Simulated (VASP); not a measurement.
# ScPb (P1) in VASP: density of states with PBE

Aim: the density of states of ScPb with PBE.

Everything below comes from runs of VASP 6.6.1. Logs are shortened: lines on timing, memory, paths and dates and some standing lists are left out, and cuts for length are marked.

## (1) Starting point

The typed cell holds 2 atoms: a = 3.527 Å, b = 3.830 Å, c = 3.626 Å, α = 88.66°, β = 89.36°, γ = 89.57°.

The cell was built by a generator and needn't be a form met in nature.

## (2) Density of states, PBE

Contents of POSCAR:

```
ScPb
1.0
    3.5268424000      0.0137927700      0.0197346100
    0.0137927700      3.8296447200      0.0434510800
    0.0197346100      0.0434510800      3.6259914900
Pb Sc
1 1
Direct
    0.0725350000      0.8983830000      0.0418890000
    0.5024890000      0.4326470000      0.5112830000
```

Contents of INCAR.step1:

```
SYSTEM = ScPb
  PREC = Accurate
  ENCUT = 520
  EDIFF = 1E-7
  ISMEAR = 0
  SIGMA = 0.0649
  LREAL = .FALSE.
  LASPH = .TRUE.
  NELM = 100
  ALGO = Normal
  ISIF = 2
  LWAVE = .FALSE.
  LCHARG = .TRUE.
  LMAXMIX = 4
  GGA = PE
  NBANDS = 20
```

Contents of KPOINTS.step1:

```
Automatic mesh
0
Gamma
  5 5 5
  0.5 0 0
```

Contents of INCAR.step2:

```
SYSTEM = ScPb
  PREC = Accurate
  ENCUT = 520
  EDIFF = 1E-7
  ISMEAR = -5
  SIGMA = 0.0649
  LREAL = .FALSE.
  LASPH = .TRUE.
  NELM = 100
  ALGO = Normal
  ISIF = 2
  LWAVE = .FALSE.
  LCHARG = .FALSE.
  LMAXMIX = 4
  GGA = PE
  LORBIT = 11
  NEDOS = 2001
  ICHARG = 11
```

Contents of KPOINTS.step2:

```
Automatic mesh
0
G
  8 8 8
  0 0 0
```

Potentials or basis: VASP PAW PBE potentials, release 64 (Pb_d, Sc_sv).

Run with:

```console
$ cat potpaw_PBE.64/Pb_d/POTCAR potpaw_PBE.64/Sc_sv/POTCAR > POTCAR
$ cp INCAR.step1 INCAR
$ cp KPOINTS.step1 KPOINTS
$ mpirun -np 1 vasp_std > vasp.out
$ cp INCAR.step2 INCAR
$ cp KPOINTS.step2 KPOINTS
$ mpirun -np 1 vasp_std > vasp.out
```

OUTCAR:

```text
SYSTEM = ScPb
   PREC = Accurate
   ENCUT = 520
   EDIFF = 1E-7
   ISMEAR = -5
   LREAL = .FALSE.
   LASPH = .TRUE.
   NELM = 100
   ISIF = 2
   GGA = PE
   LORBIT = 11
   ICHARG = 11

 ion  position               nearest neighbor table
   1  0.073  0.898  0.042-   2 2.87   2 3.04   2 3.11   2 3.16   2 3.16   2 3.34   2 3.35   2 3.43

   2  0.502  0.433  0.511-   1 2.87   1 3.04   1 3.11   1 3.16   1 3.16   1 3.34   1 3.35   1 3.43

  LATTYP: Found a triclinic cell.
 ALAT       =     3.6263055217
 B/A-ratio  =     1.0561481990
 C/A-ratio  =     0.9725944384
 COS(alpha) =     0.0075751518
 COS(beta)  =     0.0110837338
 COS(gamma) =     0.0233451350

  Lattice vectors:

 A1 = (  -0.0197346100,  -0.0434510800,  -3.6259914900)
 A2 = (  -0.0137927700,  -3.8296447200,  -0.0434510800)
 A3 = (  -3.5268424000,  -0.0137927700,  -0.0197346100)

Analysis of symmetry for initial positions (statically):
=====================================================================
 Subroutine PRICEL returns:
 Original cell was already a primitive cell.

 Routine SETGRP: Setting up the symmetry group for a
 triclinic supercell.

 Subroutine GETGRP returns: Found  1 space group operations
 (whereof  1 operations were pure point group operations)
 out of a pool of  2 trial point group operations.

The static configuration has the point symmetry C_1 .

Analysis of symmetry for dynamics (positions and initial velocities):
=====================================================================
 Subroutine PRICEL returns:
 Original cell was already a primitive cell.

 Routine SETGRP: Setting up the symmetry group for a
 triclinic supercell.

 Subroutine GETGRP returns: Found  1 space group operations
 (whereof  1 operations were pure point group operations)
 out of a pool of  2 trial point group operations.

The dynamic configuration has the point symmetry C_1 .

 Subroutine INISYM returns: Found  1 space group operations
 (whereof  1 operations are pure point group operations),
 and found     1 'primitive' translations

----------------------------------------------------------------------------------------

                                     Primitive cell

  volume of cell :      48.9658

  direct lattice vectors                    reciprocal lattice vectors
     3.526842400  0.013792770  0.019734610     0.283552240 -0.001003863 -0.001531215
     0.013792770  3.829644720  0.043451080    -0.001003863  0.261159889 -0.003124075
     0.019734610  0.043451080  3.625991490    -0.001531215 -0.003124075  0.275832408
[... 95 lines left out ...]
   TEBEG  =    0.0;   TEEND  =   0.0 temperature during run
   PSTRESS=    0.0 pullay stress
   NELECT =      25.0000    total number of electrons
   NUPDOWN=      -1.0000    fix difference up-down
   EMIN   =  10.00;   EMAX   =-10.00  energy-range for DOS
   EFERMI =   0.00;   METHOD = LEGACY
   ISMEAR =    -5;   SIGMA  =   0.06  broadening in eV -4-tet -1-fermi 0-gaus
   EFERMI_NEDOS =   21; number of points for ismear=-14 and -15
   IALGO  =     38    algorithm
   IMIX   =      4    mixing-type and parameters
     AMIX     =   0.40;   BMIX     =  1.00
     AMIX_MAG =   1.60;   BMIX_MAG =  1.00
  volume/ion in A,a.u.               =      24.48       165.22
  Fermi-wavevector in a.u.,A,eV,Ry     =   1.308450  2.472612 23.293737  1.712041
  Thomas-Fermi vector in A             =   2.439116
   LORBIT       =     11    0 simple, 1 ext, 2 COOP (PROOUT), +10 PAW based schemes
   GGA     = PE    functional components
   LHFCALC =     F    Hartree Fock is set to
   AEXX    =    0.0000 exact exchange contribution
   IVDW    =     0    specifies the selected vdW correction
   LEPSILON=     F    determine dielectric tensor
   LRPA    =     F    only Hartree local field effects (RPA)
 non-spin polarized calculation
 Fermi weights with tetrahedron method with Bloechl corrections
  energy-cutoff  :      520.00
  volume of cell :       48.97
 maximum number of plane-waves:      1334
 NGX is ok and might be reduce to    28

 number of electron      25.0000005 magnetization

 Free energy of the ion-electron system (eV)
  ---------------------------------------------------
  ext. energy  EPLUGINS =         0.00000000
  ---------------------------------------------------
  free energy    TOTEN  =       -10.20643739 eV

  energy without entropy =      -10.20643739  energy(sigma->0) =      -10.20643739

 E-fermi :   6.9640     XC(G=0): -10.5543

 val. band max:        7.0763942088   @ k =   0.2500   0.2500   0.5000
 cond. band min:       6.8859879807   @ k =   0.1250   0.1250   0.1250
 fundamental gap:     -0.1904062280
 Fermi energy:         6.9640279199

 k-point     1 :       0.0000    0.0000    0.0000
  band No.  band energies     occupation
      1     -43.1089      2.00000
      2     -21.7634      2.00000
      3     -21.7279      2.00000
      4     -21.6740      2.00000
      5      -9.9669      2.00000
      6      -9.8918      2.00000
[... 433 lines left out ...]
      3     -21.7296      2.00000
      4     -21.7151      2.00000
      5      -9.8778      2.00000
      6      -9.8446      2.00000
[... 8 lines left out ...]
     15       8.6098      0.00000
     16       9.1339      0.00000

 [... further k-points ...]

------------------------ aborting loop because EDIFF is reached ----------------------------------------

  FORCE on cell =-STRESS in cart. coord.  units (eV):
  Direction    XX          YY          ZZ          XY          YZ          ZX
  --------------------------------------------------------------------------------------
  -------------------------------------------------------------------------------------
  Total        1.0039430      1.7953359      1.0574325     -0.2747600     -0.0989555      0.3411631
  in kB       32.8493305     58.7439541     34.5995211     -8.9902328     -3.2378546     11.1629622
  external PRESSURE =      42.0642686 kB  Pullay stress =       0.0000000 kB

 VOLUME and BASIS-vectors are now :
 -----------------------------------------------------------------------------
  energy-cutoff  :      520.00
  volume of cell :       48.97
      direct lattice vectors                 reciprocal lattice vectors
     3.526842400  0.013792770  0.019734610     0.283552240 -0.001003863 -0.001531215
     0.013792770  3.829644720  0.043451080    -0.001003863  0.261159889 -0.003124075
     0.019734610  0.043451080  3.625991490    -0.001531215 -0.003124075  0.275832408

 POSITION                                       TOTAL-FORCE (eV/Angst)
 -----------------------------------------------------------------------------------
      0.26904      3.44331      0.19236        -0.664824      0.582614     -0.377093
      1.78826      1.68603      1.88262         0.664824     -0.582614      0.377093
 -----------------------------------------------------------------------------------
    total drift:                               -0.001451     -0.000266     -0.001747

  FREE ENERGIE OF THE ION-ELECTRON SYSTEM (eV)
  ---------------------------------------------------
  free  energy   TOTEN  =       -10.2064373873 eV

  energy  without entropy=      -10.2064373873  energy(sigma->0) =      -10.20643739

 total charge

# of ion       s       p       d       tot
------------------------------------------
    1        1.304   1.072   9.798  12.173
    2        2.196   6.092   1.060   9.349
--------------------------------------------------
tot          3.500   7.164  10.858  21.521
```

OSZICAR.step1:

```text
N       E                     dE             d eps       ncg     rms          rms(c)
DAV:   1     0.285182970570E+03    0.28518E+03   -0.11675E+04  2536   0.141E+03
DAV:   2     0.445034616939E+01   -0.28073E+03   -0.27646E+03  2520   0.443E+02
DAV:   3    -0.109723247707E+02   -0.15423E+02   -0.15234E+02  3160   0.132E+02
DAV:   4    -0.114403766552E+02   -0.46805E+00   -0.46633E+00  3692   0.237E+01
DAV:   5    -0.114530891426E+02   -0.12712E-01   -0.12712E-01  3356   0.363E+00    0.625E+00
DAV:   6    -0.102632443180E+02    0.11898E+01   -0.31798E+00  3384   0.162E+01    0.145E+00
DAV:   7    -0.102282685522E+02    0.34976E-01   -0.12313E-01  3036   0.423E+00    0.862E-01
DAV:   8    -0.102172340809E+02    0.11034E-01   -0.33927E-02  3280   0.211E+00    0.240E-01
DAV:   9    -0.102169879048E+02    0.24618E-03   -0.37638E-03  3348   0.882E-01    0.595E-02
DAV:  10    -0.102169892818E+02   -0.13770E-05   -0.24660E-04  3744   0.191E-01    0.207E-02
DAV:  11    -0.102169875982E+02    0.16835E-05   -0.37249E-05  3664   0.624E-02    0.572E-03
DAV:  12    -0.102169868415E+02    0.75679E-06   -0.16794E-06  3428   0.129E-02    0.358E-03
DAV:  13    -0.102169863889E+02    0.45254E-06   -0.23748E-07  2456   0.535E-03    0.806E-04
DAV:  14    -0.102169863888E+02    0.14552E-09   -0.33815E-08  1684   0.221E-03
   1 F= -.10216986E+02 E0= -.10214567E+02  d E =-.483959E-02
```

It took 4.1 min on 1 thread of Intel Xeon Platinum 8175M at 2.50GHz (Skylake/Cascade Lake), shared host; peak memory 0.33 GiB.

What came out:

| Quantity | Value |
| --- | --- |
| Valence electrons inside the program's atomic spheres | Pb 12.17; Sc 9.35 |

Levels at points of the mesh, in eV from the Fermi level:
| k point | band 8 | band 9 | band 10 | band 11 | band 12 | band 13 | band 14 | band 15 | band 16 |
| --- | --- | --- | --- | --- | --- | --- | --- | --- | --- |
| (0.00, 0.00, 0.00) | -16.72 | -16.71 | -10.85 | -0.55 | -0.43 | 1.00 | 1.72 | 1.95 | 2.07 |
| (0.50, 0.00, 0.00) | -16.72 | -16.67 | -8.92 | -4.93 | -0.38 | -0.01 | 0.27 | 1.84 | 2.94 |
| (0.00, 0.50, 0.00) | -16.74 | -16.71 | -9.47 | -5.04 | -0.18 | 0.08 | 0.53 | 2.12 | 2.20 |
| (0.50, 0.50, 0.00) | -16.76 | -16.59 | -8.20 | -3.13 | -2.71 | -0.54 | 1.24 | 1.35 | 2.36 |
| (0.00, 0.00, 0.50) | -16.72 | -16.69 | -9.12 | -4.97 | -0.51 | -0.04 | 0.59 | 1.99 | 2.67 |
| (0.50, 0.00, 0.50) | -16.74 | -16.57 | -7.86 | -2.87 | -2.67 | -0.32 | 0.96 | 1.13 | 2.10 |
| (0.00, 0.50, 0.50) | -16.75 | -16.60 | -8.45 | -3.15 | -2.84 | -0.66 | 1.43 | 1.53 | 2.37 |
| (0.50, 0.50, 0.50) | -16.60 | -16.57 | -6.61 | -2.96 | -2.92 | -2.72 | 2.47 | 2.54 | 2.65 |

States per cell in windows of 0.5 eV (zero at the Fermi level; states under -8 eV left out):
| from (eV) | total | Sc2_d | Pb1_p | Pb1_s | Sc2_s | Sc2_p | Pb1_d |
| --- | --- | --- | --- | --- | --- | --- | --- |
| -8.0 | 0.18 | 0.01 | 0.00 | 0.12 | 0.00 | 0.00 | 0.00 |
| -7.5 | 0.06 | 0.00 | 0.00 | 0.04 | 0.00 | 0.00 | 0.00 |
| -7.0 | 0.01 | 0.00 | 0.00 | 0.00 | 0.00 | 0.00 | 0.00 |
| -6.5 | 0.00 | 0.00 | 0.00 | 0.00 | 0.00 | 0.00 | 0.00 |
| -6.0 | 0.00 | 0.00 | 0.00 | 0.00 | 0.00 | 0.00 | 0.00 |
| -5.5 | 0.00 | 0.00 | 0.00 | 0.00 | 0.00 | 0.00 | 0.00 |
| -5.0 | 0.04 | 0.00 | 0.01 | 0.00 | 0.01 | 0.00 | 0.00 |
| -4.5 | 0.19 | 0.01 | 0.04 | 0.00 | 0.02 | 0.00 | 0.00 |
| -4.0 | 0.33 | 0.02 | 0.07 | 0.01 | 0.03 | 0.01 | 0.00 |
| -3.5 | 0.67 | 0.05 | 0.16 | 0.01 | 0.04 | 0.02 | 0.00 |
| -3.0 | 0.73 | 0.10 | 0.18 | 0.01 | 0.02 | 0.02 | 0.00 |
| -2.5 | 0.56 | 0.09 | 0.14 | 0.01 | 0.01 | 0.02 | 0.00 |
| -2.0 | 0.53 | 0.11 | 0.12 | 0.01 | 0.01 | 0.02 | 0.01 |
| -1.5 | 0.49 | 0.13 | 0.10 | 0.01 | 0.01 | 0.01 | 0.01 |
| -1.0 | 0.64 | 0.22 | 0.11 | 0.02 | 0.01 | 0.01 | 0.01 |
| -0.5 | 0.84 | 0.33 | 0.11 | 0.02 | 0.02 | 0.02 | 0.01 |
| 0.0 | 1.24 | 0.66 | 0.11 | 0.01 | 0.01 | 0.02 | 0.01 |
| 0.5 | 1.44 | 0.82 | 0.10 | 0.01 | 0.02 | 0.03 | 0.02 |
| 1.0 | 1.34 | 0.92 | 0.03 | 0.00 | 0.01 | 0.02 | 0.03 |
| 1.5 | 1.45 | 1.05 | 0.03 | 0.03 | 0.01 | 0.02 | 0.02 |
| 2.0 | 1.41 | 1.02 | 0.04 | 0.06 | 0.03 | 0.01 | 0.01 |
| 2.5 | 0.11 | 0.09 | 0.00 | 0.00 | 0.00 | 0.00 | 0.00 |
| 3.0 | 0.00 | 0.00 | 0.00 | 0.00 | 0.00 | 0.00 | 0.00 |
| 3.5 | 0.00 | 0.00 | 0.00 | 0.00 | 0.00 | 0.00 | 0.00 |
| 4.0 | 0.00 | 0.00 | 0.00 | 0.00 | 0.00 | 0.00 | 0.00 |
| 4.5 | 0.00 | 0.00 | 0.00 | 0.00 | 0.00 | 0.00 | 0.00 |

Caveat: tetrahedron occupations give inexact forces and stress in metals. The run has no spin-orbit coupling, so splittings on Pb are missing.
